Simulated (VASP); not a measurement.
# WSeS in VASP: single point with PBEsol+D3(BJ)

Aim: the single point of WSeS with PBEsol+D3(BJ).

All numbers are computed with VASP 6.6.1; they aren't measurements. Logs are shortened: lines on timing, memory, paths and dates and some standing lists are left out, and cuts for length are marked.

## Step 1: The structure

The cell holds a slab with vacuum, 3 atoms: a = 3.230 Å, b = 3.230 Å, c = 25.980 Å, α = 90.00°, β = 90.00°, γ = 120.00°.

The cell was built by a generator and needn't be a form met in nature.

## Step 2: Single point, PBEsol+D3(BJ)

File INCAR:

```
SYSTEM = WSeS
PREC     = Accurate       ! precision mode
ENCUT    = 520            ! plane-wave cutoff, eV
EDIFF    = 1E-7           ! SCF threshold, eV
ISMEAR   = 0              ! smearing method
SIGMA    = 0.04           ! smearing width, eV
LREAL    = .FALSE.        ! projectors in reciprocal space
LASPH    = .TRUE.         ! aspherical terms in the spheres
NELM     = 100            ! most SCF steps
ALGO     = Normal         ! electronic algorithm
ISIF     = 2              ! what is computed and relaxed
LWAVE    = .FALSE.        ! write WAVECAR
LCHARG   = .FALSE.        ! write CHGCAR
LDIPOL   = .TRUE.       
IDIPOL   = 3            
DIPOL    = 0.5 0.5 0.361
GGA      = PS             ! functional
IVDW     = 12             ! dispersion correction
NBANDS   = 20             ! bands
```

File KPOINTS:

```
Automatic mesh
0
G
  12 12 1
  0 0 0
```

File POSCAR:

```
WSeS
1.0
    3.2301815642      0.0000000000      0.0000000000
   -1.6150907821      2.7974192934      0.0000000000
    0.0000000000      0.0000000000     25.9800000000
S W Se
1 1 1
Direct
    0.6666666667      0.3333333333      0.2998696100
    0.3333333333      0.6666666667      0.3584529274
    0.6666666667      0.3333333333      0.4234499857
```

Potentials or basis: VASP PAW PBE potentials, release 64 (S, W_sv, Se).

Command:

```sh
$ cat potpaw_PBE.64/S/POTCAR potpaw_PBE.64/W_sv/POTCAR potpaw_PBE.64/Se/POTCAR > POTCAR
$ mpirun -np 1 vasp_std > vasp.out
```

OUTCAR:

```text
SYSTEM = WSeS
   PREC = Accurate
   ENCUT = 520
   EDIFF = 1E-7
   ISMEAR = 0
   LREAL = .FALSE.
   LASPH = .TRUE.
   NELM = 100
   ISIF = 2
   GGA = PS
   IVDW = 12
 IVDW          = 12

 ion  position               nearest neighbor table
   1  0.667  0.333  0.300-   2 2.41   2 2.41   2 2.41
   2  0.333  0.667  0.358-   1 2.41   1 2.41   1 2.41   3 2.52   3 2.52   3 2.52
   3  0.667  0.333  0.423-   2 2.52   2 2.52   2 2.52

  LATTYP: Found a hexagonal cell.
 ALAT       =     3.2301815642
 C/A-ratio  =     8.0428915476

  Lattice vectors:

 A1 = (   3.2301815642,   0.0000000000,   0.0000000000)
 A2 = (  -1.6150907821,   2.7974192934,   0.0000000000)
 A3 = (   0.0000000000,   0.0000000000,  25.9800000000)

Analysis of symmetry for initial positions (statically):
=====================================================================
 Subroutine PRICEL returns:
 Original cell was already a primitive cell.

 Routine SETGRP: Setting up the symmetry group for a
 hexagonal supercell.

 Subroutine GETGRP returns: Found  6 space group operations
 (whereof  6 operations were pure point group operations)
 out of a pool of 24 trial point group operations.

The static configuration has the point symmetry C_3v.

Analysis of symmetry for dynamics (positions and initial velocities):
=====================================================================
 Subroutine PRICEL returns:
 Original cell was already a primitive cell.

 Routine SETGRP: Setting up the symmetry group for a
 hexagonal supercell.

 Subroutine GETGRP returns: Found  6 space group operations
 (whereof  6 operations were pure point group operations)
 out of a pool of 24 trial point group operations.

The dynamic configuration has the point symmetry C_3v.

 Subroutine INISYM returns: Found  6 space group operations
 (whereof  6 operations are pure point group operations),
 and found     1 'primitive' translations

----------------------------------------------------------------------------------------

                                     Primitive cell

  volume of cell :     234.7598

  direct lattice vectors                    reciprocal lattice vectors
     3.230181564  0.000000000  0.000000000     0.309580121  0.178736166  0.000000000
    -1.615090782  2.797419293  0.000000000     0.000000000  0.357472333  0.000000000
     0.000000000  0.000000000 25.980000000     0.000000000  0.000000000  0.038491147

  length of vectors
     3.230181564  3.230181564 25.980000000     0.357472333  0.357472333  0.038491147

  position of ions in fractional coordinates (direct lattice)
     0.666666667  0.333333333  0.299869610
     0.333333333  0.666666667  0.358452927
     0.666666667  0.333333333  0.423449986

  ion indices of the primitive-cell ions
   primitive index   ion index
                 1           1
                 2           2
                 3           3

----------------------------------------------------------------------------------------

 KPOINTS: Automatic mesh

Automatic generation of k-mesh.
 Grid dimensions read from file:
 generate k-points for:   12   12    1

 Generating k-lattice:

  Cartesian coordinates                     Fractional coordinates (reciprocal lattice)
     0.025798343  0.014894681  0.000000000     0.083333333  0.000000000  0.000000000
     0.000000000  0.029789361  0.000000000     0.000000000  0.083333333  0.000000000
     0.000000000  0.000000000  0.038491147     0.000000000  0.000000000  1.000000000

  Length of vectors
     0.029789361  0.029789361  0.038491147

  Shift w.r.t. Gamma in fractional coordinates (k-lattice)
     0.000000000  0.000000000  0.000000000

 Subroutine IBZKPT returns following result:
 ===========================================

 Found     19 irreducible k-points:

 Following reciprocal coordinates:
            Coordinates               Weight
  0.000000  0.000000  0.000000      1.000000
  0.083333  0.000000  0.000000      6.000000
  0.166667  0.000000  0.000000      6.000000
  0.250000  0.000000  0.000000      6.000000
  0.333333  0.000000  0.000000      6.000000
  0.416667  0.000000  0.000000      6.000000
[... 11 lines left out ...]
  0.333333  0.250000  0.000000     12.000000
  0.333333  0.333333  0.000000      2.000000
   k-points           NKPTS =     19   k-points in BZ     NKDIM =     19   number of bands    NBANDS=     20
   number of dos      NEDOS =    301   number of ions     NIONS =      3
   total plane-waves  NPLWV = 112896
   dimension x,y,z NGX =    24 NGY =   24 NGZ =  196
   dimension x,y,z NGXF=    48 NGYF=   48 NGZF=  392
   ions per type =               1   1   1
   NGX,Y,Z   is equivalent  to a cutoff of  12.35, 12.35, 12.54 a.u.
   NGXF,Y,Z  is equivalent  to a cutoff of  24.70, 24.70, 25.08 a.u.
 SYSTEM =  WSeS
   PREC   = accura    normal or accurate (medium, high low for compatibility)
   ISTART =      0    job   : 0-new  1-cont  2-samecut
   ICHARG =      2    charge: 1-file 2-atom 10-const
   ISPIN  =      1    spin polarized calculation?
   LNONCOLLINEAR =      F non collinear calculations
   LSORBIT =      F    spin-orbit coupling
   LASPH  =      T    aspherical Exc in radial PAW
   ENCUT  =  520.0 eV  38.22 Ry    6.18 a.u.   6.01  6.01 48.31*2*pi/ulx,y,z
   NELM   =    100;   NELMIN=  2; NELMDL= -5     # of ELM steps
   EDIFF  = 0.1E-06   stopping-criterion for ELM
   LREAL  =      F    real-space projection
   EDIFFG = 0.1E-05   stopping-criterion for IOM
   NSW    =      0    number of steps for IOM
   IBRION =     -1    ionic relax: 0-MD 1-quasi-New 2-CG
   NFREE  =      0    steps in history (QN), initial steepest desc. (CG)
   ISIF   =      2    stress and relaxation
   ISYM   =      2    0-nonsym 1-usesym 2-fastsym
   POTIM  = 0.5000    time-step for ionic-motion
   TEBEG  =    0.0;   TEEND  =   0.0 temperature during run
   PSTRESS=    0.0 pullay stress
   NELECT =      26.0000    total number of electrons
   NUPDOWN=      -1.0000    fix difference up-down
   EMIN   =  10.00;   EMAX   =-10.00  energy-range for DOS
   EFERMI =   0.00;   METHOD = LEGACY
   ISMEAR =     0;   SIGMA  =   0.04  broadening in eV -4-tet -1-fermi 0-gaus
   EFERMI_NEDOS =   21; number of points for ismear=-14 and -15
   IALGO  =     38    algorithm
   IMIX   =      4    mixing-type and parameters
     AMIX     =   0.40;   BMIX     =  1.00
     AMIX_MAG =   1.60;   BMIX_MAG =  1.00
  volume/ion in A,a.u.               =      78.25       528.08
  Fermi-wavevector in a.u.,A,eV,Ry     =   0.786185  1.485674  8.409581  0.618087
  Thomas-Fermi vector in A             =   1.890672
   LORBIT       =      0    0 simple, 1 ext, 2 COOP (PROOUT), +10 PAW based schemes
   GGA     = PS    functional components
   LHFCALC =     F    Hartree Fock is set to
   AEXX    =    0.0000 exact exchange contribution
   IVDW    =    12    specifies the selected vdW correction
   LEPSILON=     F    determine dielectric tensor
   LRPA    =     F    only Hartree local field effects (RPA)
 non-spin polarized calculation
 Gauss-broadening in eV      SIGMA  =   0.04
  energy-cutoff  :      520.00
  volume of cell :      234.76
 maximum number of plane-waves:      6426
   NGX = 13   NGY = 13   NGZ = 97

 dipolmoment           0.000000      0.000000      0.000016 electrons x Angstroem

 number of electron      26.0000006 magnetization

 dipolmoment           0.000000      0.000000     -0.033262 electrons x Angstroem

 Free energy of the ion-electron system (eV)
  ---------------------------------------------------
  ext. energy  EPLUGINS =         0.00000000
  ---------------------------------------------------
  free energy    TOTEN  =       -24.20830986 eV

  energy without entropy =      -24.20830986  energy(sigma->0) =      -24.20830986

 E-fermi :  -2.3363     XC(G=0):  -3.0400

 val. band max:       -2.6466767449   @ k =   0.3333   0.3333   0.0000
 cond. band min:      -0.9295071014   @ k =   0.3333   0.3333   0.0000
 fundamental gap:      1.7171696435
 Fermi energy:        -2.3362652097

 k-point     1 :       0.0000    0.0000    0.0000
  band No.  band energies     occupation
      1     -76.5545      2.00000
      2     -40.8140      2.00000
      3     -40.6660      2.00000
      4     -40.6660      2.00000
      5     -17.5148      2.00000
      6     -15.9124      2.00000
[... 12 lines left out ...]
     19       2.5841      0.00000
     20       2.8559      0.00000

 k-point     2 :       0.0833    0.0000    0.0000
  band No.  band energies     occupation
      1     -76.5536      2.00000
      2     -40.8103      2.00000
      3     -40.6857      2.00000
      4     -40.6706      2.00000
      5     -17.4034      2.00000
      6     -15.8641      2.00000
[... 12 lines left out ...]
     19       2.8737      0.00000
     20       2.9921      0.00000

 k-point     3 :       0.1667    0.0000    0.0000
  band No.  band energies     occupation
      1     -76.5511      2.00000
      2     -40.8003      2.00000
      3     -40.7393      2.00000
      4     -40.6831      2.00000
      5     -17.0845      2.00000
      6     -15.7266      2.00000
[... 12 lines left out ...]
     19       3.3584      0.00000
     20       3.3959      0.00000

 k-point     4 :       0.2500    0.0000    0.0000
  band No.  band energies     occupation
      1     -76.5477      2.00000
      2     -40.8117      2.00000
      3     -40.7866      2.00000
      4     -40.7002      2.00000
      5     -16.6063      2.00000
      6     -15.5242      2.00000
[... 314 lines left out ...]
 k-point    18 :       0.3333    0.2500    0.0000
  band No.  band energies     occupation
      1     -76.5397      2.00000
      2     -40.9043      2.00000
      3     -40.8174      2.00000
      4     -40.7541      2.00000
      5     -15.1792      2.00000
      6     -14.9160      2.00000
[... 12 lines left out ...]
     19       4.8593      0.00000
     20       6.2340      0.00000

 k-point    19 :       0.3333    0.3333    0.0000
  band No.  band energies     occupation
      1     -76.5392      2.00000
      2     -40.8821      2.00000
      3     -40.8516      2.00000
      4     -40.7523      2.00000
      5     -15.0872      2.00000
      6     -14.8684      2.00000
[... 12 lines left out ...]
     19       4.1882      0.00000
     20       6.5334      0.00000

------------------------ aborting loop because EDIFF is reached ----------------------------------------

 vacuum level on the upper side and lower side of the slab       (xc-potential included)        -0.355         0.314

 Edisp (eV)   -0.79459

 E8    (eV) :    -0.5455

  FORCE on cell =-STRESS in cart. coord.  units (eV):
  Direction    XX          YY          ZZ          XY          YZ          ZX
  --------------------------------------------------------------------------------------
  -------------------------------------------------------------------------------------
  Total      -1.25812    -1.25812     0.30173     0.00000     0.00000     0.00000
  in kB      -8.58633    -8.58633     2.05920     0.00000     0.00000     0.00000
  external pressure =       -5.04 kB  Pullay stress =        0.00 kB

 VOLUME and BASIS-vectors are now :
 -----------------------------------------------------------------------------
  energy-cutoff  :      520.00
  volume of cell :      234.76
      direct lattice vectors                 reciprocal lattice vectors
     3.230181564  0.000000000  0.000000000     0.309580121  0.178736166  0.000000000
    -1.615090782  2.797419293  0.000000000     0.000000000  0.357472333  0.000000000
     0.000000000  0.000000000 25.980000000     0.000000000  0.000000000  0.038491147

 POSITION                                       TOTAL-FORCE (eV/Angst)
 -----------------------------------------------------------------------------------
      1.61509      0.93247      7.79061         0.000000     -0.000000     -0.035854
     -0.00000      1.86495      9.31261        -0.000000      0.000000     -0.123035
      1.61509      0.93247     11.00123         0.000000     -0.000000      0.158889
 -----------------------------------------------------------------------------------
    total drift:                                0.000000      0.000000     -0.000014

  FREE ENERGIE OF THE ION-ELECTRON SYSTEM (eV)
  ---------------------------------------------------
  free  energy   TOTEN  =       -25.0028949189 eV

  energy  without entropy=      -25.0028949189  energy(sigma->0) =      -25.00289492

 vacuum level on the upper side and lower side of the slab         2.463         3.136
```

It took 1.9 min on 1 thread of AMD EPYC 9R45 (Zen 5), shared host; peak memory 0.34 GiB.

What came out:

```yaml
Free_energy: -25.0029 eV
Largest_force: 0.159 eV/Å
Band_gap_on_the_k_mesh: 1.72 eV, direct
Dispersion_energy_per_atom: -0.265 eV
```

Forces in eV/Å, atoms in the order of the input:
```
S    0.000  0.000 -0.036
W    0.000  0.000 -0.123
Se   0.000  0.000  0.159
```

Caveat: the PAW data sets were made with another functional, which shifts forces and pressure a little; spin-orbit coupling is left out, which moves the levels of the heavy elements.
